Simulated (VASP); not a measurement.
# MnCuS2 (I-42d) in VASP: single point with r2SCAN

Aim: the single point of MnCuS2 with r2SCAN.

Everything below comes from runs of VASP 6.6.1. Logs are shortened: lines on timing, memory, paths and dates and some standing lists are left out, and cuts for length are marked.

## (1) The structure

Symmetry: I-42d, No. 122, tetragonal system. The conventional cell has a = 5.288 Å, b = 5.288 Å, c = 10.356 Å, α = 90.00°, β = 90.00°, γ = 90.00°. Around Mn (site symmetry -4) lie 4 S at 2.34 Å. Cu (site symmetry -4) has 4 S at 2.21 Å as nearest neighbours. S (site symmetry 2) has 2 Cu at 2.21 Å and 2 Mn at 2.34 Å as nearest neighbours.

The cell was built by a generator and needn't be a form met in nature.

## (2) Single point, r2SCAN

POSCAR reads:

```
MnCuS2
1.0
    0.0000000000      5.2876374300      0.0000000000
    5.2876374300      0.0000000000      0.0000000000
    2.6438182100      2.6438182100     -5.1779517100
Mn Cu S
2 2 4
Direct
    0.0000000000      0.0000000000      0.0000000000
    0.7500000000      0.2500000000      0.5000000000
    0.5000000000      0.5000000000      0.0000000000
    0.2500000000      0.7500000000      0.5000000000
    0.3750000000      0.3970000000      0.7500000000
    0.6030000000      0.1250000000      0.2500000000
    0.8750000000      0.8530000000      0.7500000000
    0.1470000000      0.6250000000      0.2500000000
```

INCAR.step1 reads:

```
SYSTEM = MnCuS2
PREC = Accurate ; ENCUT = 520
ISMEAR = -5 ; SIGMA = 0.1
LREAL = .FALSE. ; LASPH = .TRUE.
NELM = 100 ; LMAXMIX = 4
GGA = PE ; ALGO = Normal
EDIFF = 1E-4 ; LWAVE = .TRUE.
LCHARG = .FALSE.
```

INCAR.step2 reads:

```
SYSTEM = MnCuS2
PREC = Accurate ; ENCUT = 520
EDIFF = 1E-6 ; ISMEAR = -1
SIGMA = 0.1 ; LREAL = .FALSE.
LASPH = .TRUE. ; NELM = 100
ALGO = Normal ; ISIF = 2
LWAVE = .FALSE. ; LCHARG = .FALSE.
LMAXMIX = 4 ; METAGGA = R2SCAN
LMIXTAU = .TRUE. ; LORBIT = 11
ISTART = 1
```

KPOINTS reads:

```
regular mesh
0
G
  7 7 7
  0 0 0
```

Potentials or basis: VASP PAW PBE potentials, release 64 (Mn_pv, Cu, S).

On the command line:

```
$ cat potpaw_PBE.64/Mn_pv/POTCAR potpaw_PBE.64/Cu/POTCAR potpaw_PBE.64/S/POTCAR > POTCAR
$ cp INCAR.step1 INCAR
$ mpirun -np 1 vasp_std > vasp.out
$ cp INCAR.step2 INCAR
$ mpirun -np 1 vasp_std > vasp.out
```

OUTCAR:

```text
SYSTEM = MnCuS2
   PREC = Accurate
   ENCUT = 520
   EDIFF = 1E-6
   ISMEAR = -1
   LREAL = .FALSE.
   LASPH = .TRUE.
   NELM = 100
   ISIF = 2
   METAGGA = R2SCAN
   LORBIT = 11
   ISTART = 1

 ion  position               nearest neighbor table
   1  0.000  0.000  0.000-   7 2.34   8 2.34   6 2.34   5 2.34
   2  0.750  0.250  0.500-   6 2.34   5 2.34   7 2.34   8 2.34
   3  0.500  0.500  0.000-   5 2.21   8 2.21   6 2.21   7 2.21
   4  0.250  0.750  0.500-   8 2.21   5 2.21   7 2.21   6 2.21
   5  0.375  0.397  0.750-   3 2.21   4 2.21   2 2.34   1 2.34
   6  0.603  0.125  0.250-   3 2.21   4 2.21   2 2.34   1 2.34
   7  0.875  0.853  0.750-   4 2.21   3 2.21   1 2.34   2 2.34
   8  0.147  0.625  0.250-   4 2.21   3 2.21   1 2.34   2 2.34

  LATTYP: Found a body centered tetragonal cell.
 ALAT       =     5.2876374300
 C/A-ratio  =     1.9585123899

  Lattice vectors:

 A1 = (  -2.6438182100,   2.6438192200,   5.1779517100)
 A2 = (   2.6438192200,  -2.6438182100,   5.1779517100)
 A3 = (   2.6438182100,   2.6438182100,  -5.1779517100)

Analysis of symmetry for initial positions (statically):
=====================================================================
 Subroutine PRICEL returns:
 Original cell was already a primitive cell.

 Routine SETGRP: Setting up the symmetry group for a
 body centered tetragonal supercell.

 Subroutine GETGRP returns: Found  8 space group operations
 (whereof  4 operations were pure point group operations)
 out of a pool of 16 trial point group operations.

The static configuration has the point symmetry S_4 .
 The point group associated with its full space group is D_2d.

Analysis of symmetry for dynamics (positions and initial velocities):
=====================================================================
 Subroutine PRICEL returns:
 Original cell was already a primitive cell.

 Routine SETGRP: Setting up the symmetry group for a
 body centered tetragonal supercell.

 Subroutine GETGRP returns: Found  8 space group operations
 (whereof  4 operations were pure point group operations)
 out of a pool of 16 trial point group operations.

The dynamic configuration has the point symmetry S_4 .
 The point group associated with its full space group is D_2d.

 Subroutine INISYM returns: Found  8 space group operations
 (whereof  4 operations are pure point group operations),
 and found     1 'primitive' translations

----------------------------------------------------------------------------------------

                                     Primitive cell

  volume of cell :     144.7709

  direct lattice vectors                    reciprocal lattice vectors
     0.000000000  5.287637430  0.000000000     0.000000000  0.189120380  0.096563261
     5.287637430  0.000000000  0.000000000     0.189120380  0.000000000  0.096563261
     2.643818210  2.643818210 -5.177951710     0.000000000  0.000000000 -0.193126560

  length of vectors
     5.287637430  5.287637430  6.386762354     0.212346372  0.212346372  0.193126560

  position of ions in fractional coordinates (direct lattice)
     0.000000000  0.000000000  0.000000000
     0.750000000  0.250000000  0.500000000
     0.500000000  0.500000000  0.000000000
     0.250000000  0.750000000  0.500000000
     0.375000000  0.397000000  0.750000000
     0.603000000  0.125000000  0.250000000
     0.875000000  0.853000000  0.750000000
     0.147000000  0.625000000  0.250000000

  ion indices of the primitive-cell ions
   primitive index   ion index
                 1           1
                 2           2
                 3           3
                 4           4
                 5           5
                 6           6
                 7           7
                 8           8

----------------------------------------------------------------------------------------

 KPOINTS: regular mesh

Automatic generation of k-mesh.
 Grid dimensions read from file:
 generate k-points for:    7    7    7

 Generating k-lattice:

  Cartesian coordinates                     Fractional coordinates (reciprocal lattice)
     0.000000000  0.027017197  0.013794752     0.142857143  0.000000000  0.000000000
     0.027017197  0.000000000  0.013794752     0.000000000  0.142857143  0.000000000
     0.000000000  0.000000000 -0.027589509     0.000000000  0.000000000  0.142857143

  Length of vectors
     0.030335196  0.030335196  0.027589509

  Shift w.r.t. Gamma in fractional coordinates (k-lattice)
     0.000000000  0.000000000  0.000000000

 Subroutine IBZKPT returns following result:
 ===========================================

 Found     40 irreducible k-points:

 Following reciprocal coordinates:
            Coordinates               Weight
  0.000000  0.000000  0.000000      1.000000
  0.142857  0.000000 -0.000000      8.000000
  0.285714  0.000000 -0.000000      8.000000
  0.428571  0.000000 -0.000000      8.000000
  0.142857  0.142857 -0.000000      8.000000
  0.285714  0.142857 -0.000000     16.000000
[... 16 lines left out ...]
  0.285714  0.285714  0.142857      8.000000
  0.428571  0.285714  0.142857     16.000000
 [... further k-points ...]
   k-points           NKPTS =     40   k-points in BZ     NKDIM =     40   number of bands    NBANDS=     43
   number of dos      NEDOS =    301   number of ions     NIONS =      8
   total plane-waves  NPLWV =  76800
   dimension x,y,z NGX =    40 NGY =   40 NGZ =   48
   dimension x,y,z NGXF=    80 NGYF=   80 NGZF=   96
   ions per type =               2   2   4
   NGX,Y,Z   is equivalent  to a cutoff of  12.58, 12.58, 12.49 a.u.
   NGXF,Y,Z  is equivalent  to a cutoff of  25.15, 25.15, 24.99 a.u.
 SYSTEM =  MnCuS2
   PREC   = accura    normal or accurate (medium, high low for compatibility)
   ISTART =      1    job   : 0-new  1-cont  2-samecut
   ICHARG =      0    charge: 1-file 2-atom 10-const
   ISPIN  =      1    spin polarized calculation?
   LNONCOLLINEAR =      F non collinear calculations
   LSORBIT =      F    spin-orbit coupling
   LASPH  =      T    aspherical Exc in radial PAW
   ENCUT  =  520.0 eV  38.22 Ry    6.18 a.u.   9.83  9.83 11.88*2*pi/ulx,y,z
   NELM   =    100;   NELMIN=  2; NELMDL=  0     # of ELM steps
   EDIFF  = 0.1E-05   stopping-criterion for ELM
   LREAL  =      F    real-space projection
   EDIFFG = 0.1E-04   stopping-criterion for IOM
   NSW    =      0    number of steps for IOM
   IBRION =     -1    ionic relax: 0-MD 1-quasi-New 2-CG
   NFREE  =      0    steps in history (QN), initial steepest desc. (CG)
   ISIF   =      2    stress and relaxation
   ISYM   =      2    0-nonsym 1-usesym 2-fastsym
   POTIM  = 0.5000    time-step for ionic-motion
   TEBEG  =    0.0;   TEEND  =   0.0 temperature during run
   PSTRESS=    0.0 pullay stress
   NELECT =      72.0000    total number of electrons
   NUPDOWN=      -1.0000    fix difference up-down
   EMIN   =  10.00;   EMAX   =-10.00  energy-range for DOS
   EFERMI =   0.00;   METHOD = LEGACY
   ISMEAR =    -1;   SIGMA  =   0.10  broadening in eV -4-tet -1-fermi 0-gaus
   EFERMI_NEDOS =   21; number of points for ismear=-14 and -15
   IALGO  =     38    algorithm
   IMIX   =      4    mixing-type and parameters
     AMIX     =   0.40;   BMIX     =  1.00
     AMIX_MAG =   1.60;   BMIX_MAG =  1.00
  volume/ion in A,a.u.               =      18.10       122.12
  Fermi-wavevector in a.u.,A,eV,Ry     =   1.297055  2.451079 22.889801  1.682353
  Thomas-Fermi vector in A             =   2.428472
   LORBIT       =     11    0 simple, 1 ext, 2 COOP (PROOUT), +10 PAW based schemes
   METAGGA = R2SCAN    functional components
   LHFCALC =     F    Hartree Fock is set to
   AEXX    =    0.0000 exact exchange contribution
   IVDW    =     0    specifies the selected vdW correction
   LEPSILON=     F    determine dielectric tensor
   LRPA    =     F    only Hartree local field effects (RPA)
 non-spin polarized calculation
  energy-cutoff  :      520.00
  volume of cell :      144.77
 maximum number of plane-waves:      3912
   NGX = 19   NGY = 19   NGZ = 23

 number of electron      72.0000003 magnetization

 Free energy of the ion-electron system (eV)
  ---------------------------------------------------
  ext. energy  EPLUGINS =         0.00000000
  ---------------------------------------------------
  free energy    TOTEN  =       -84.27908861 eV

  energy without entropy =      -84.10418575  energy(sigma->0) =      -84.19163718

 E-fermi :   4.9771     XC(G=0): -10.7983

 val. band max:        4.9709694035   @ k =   0.0000   0.0000   0.0000
 cond. band min:       4.9784851927   @ k =   0.4286   0.0000   0.1429
 fundamental gap:      0.0075157892
 Fermi energy:         4.9770962635

 k-point     1 :       0.0000    0.0000    0.0000
  band No.  band energies     occupation
      1     -44.6925      2.00000
      2     -44.6924      2.00000
      3     -44.6902      2.00000
      4     -44.6902      2.00000
      5     -44.6847      2.00000
      6     -44.6797      2.00000
[... 35 lines left out ...]
     42       7.0255      0.00000
     43       8.2966      0.00000

 k-point     2 :       0.1429    0.0000   -0.0000
  band No.  band energies     occupation
      1     -44.6925      2.00000
      2     -44.6924      2.00000
      3     -44.6904      2.00000
      4     -44.6901      2.00000
      5     -44.6844      2.00000
      6     -44.6799      2.00000
[... 1004 lines left out ...]
 k-point    24 :       0.4286    0.2857    0.1429
  band No.  band energies     occupation
      1     -44.6923      2.00000
      2     -44.6918      2.00000
      3     -44.6913      2.00000
      4     -44.6906      2.00000
      5     -44.6827      2.00000
      6     -44.6810      2.00000
[... 35 lines left out ...]
     42       6.3521      0.00000
     43      10.2508      0.00000

 [... further k-points ...]

------------------------ aborting loop because EDIFF is reached ----------------------------------------

  FORCE on cell =-STRESS in cart. coord.  units (eV):
  Direction    XX          YY          ZZ          XY          YZ          ZX
  --------------------------------------------------------------------------------------
  -------------------------------------------------------------------------------------
  Total       -7.5175540     -7.5175540     -4.9806804     -0.0000000     -0.0000005     -0.0000005
  in kB      -83.1966436    -83.1966436    -55.1211066     -0.0000000     -0.0000054     -0.0000054
  external PRESSURE =     -73.8381313 kB  Pullay stress =       0.0000000 kB

 VOLUME and BASIS-vectors are now :
 -----------------------------------------------------------------------------
  energy-cutoff  :      520.00
  volume of cell :      144.77
      direct lattice vectors                 reciprocal lattice vectors
     0.000000000  5.287637430  0.000000000     0.000000000  0.189120380  0.096563261
     5.287637430  0.000000000  0.000000000     0.189120380  0.000000000  0.096563261
     2.643818210  2.643818210 -5.177951710     0.000000000  0.000000000 -0.193126560

 POSITION                                       TOTAL-FORCE (eV/Angst)
 -----------------------------------------------------------------------------------
      0.00000      0.00000      0.00000        -0.000000      0.000000     -0.000000
      2.64382      5.28764     -2.58898        -0.000000      0.000000     -0.000000
      2.64382      2.64382      0.00000        -0.000000      0.000000     -0.000000
      5.28764      2.64382     -2.58898        -0.000000      0.000000     -0.000000
      4.08206      3.96573     -3.88346        -2.466243      0.000000     -0.000000
      1.32191      3.84940     -1.29449        -0.000000      2.466243     -0.000000
      6.49322      6.60955     -3.88346         2.466243      0.000000     -0.000000
      3.96573      1.43824     -1.29449        -0.000000     -2.466243      0.000000
 -----------------------------------------------------------------------------------
    total drift:                                0.000321      0.000321      0.000419

  FREE ENERGIE OF THE ION-ELECTRON SYSTEM (eV)
  ---------------------------------------------------
  free  energy   TOTEN  =       -84.2790886094 eV

  energy  without entropy=      -84.1041857521  energy(sigma->0) =      -84.19163718

 total charge

# of ion       s       p       d       tot
------------------------------------------
    1        0.296   6.199   5.083  11.578
    2        0.296   6.199   5.083  11.578
    3        0.441   0.499   9.205  10.145
    4        0.441   0.499   9.205  10.145
    5        1.312   2.397   0.000   3.709
    6        1.312   2.397   0.000   3.709
    7        1.312   2.397   0.000   3.709
    8        1.312   2.397   0.000   3.709
--------------------------------------------------
tot          6.721  22.983  28.577  58.281
```

Wall time 9.1 min (1 thread of Intel Xeon 6975P-C (Granite Rapids), shared host); peak memory 0.43 GiB.

What came out:

* Free energy: -84.2791 eV
* Pressure: -7.4 GPa
* Largest force: 2.466 eV/Å
* Band gap on the k mesh: none (metal or under the smearing width)
* Valence electrons inside the program's atomic spheres: Mn 11.58; Cu 10.14; S 3.71

Forces on the atoms (eV/Å):
```
Mn   0.000  0.000  0.000
Mn   0.000  0.000  0.000
Cu   0.000  0.000  0.000
Cu   0.000  0.000  0.000
S   -2.466  0.000  0.000
S    0.000  2.466  0.000
S    2.466  0.000  0.000
S    0.000 -2.466  0.000
```

Caveat: the PAW data sets were made with another functional, which shifts forces and pressure a little; the run has no spin polarisation; semilocal functionals often make such compounds metallic where correlation or magnetic order opens a gap, which also shifts bond lengths.
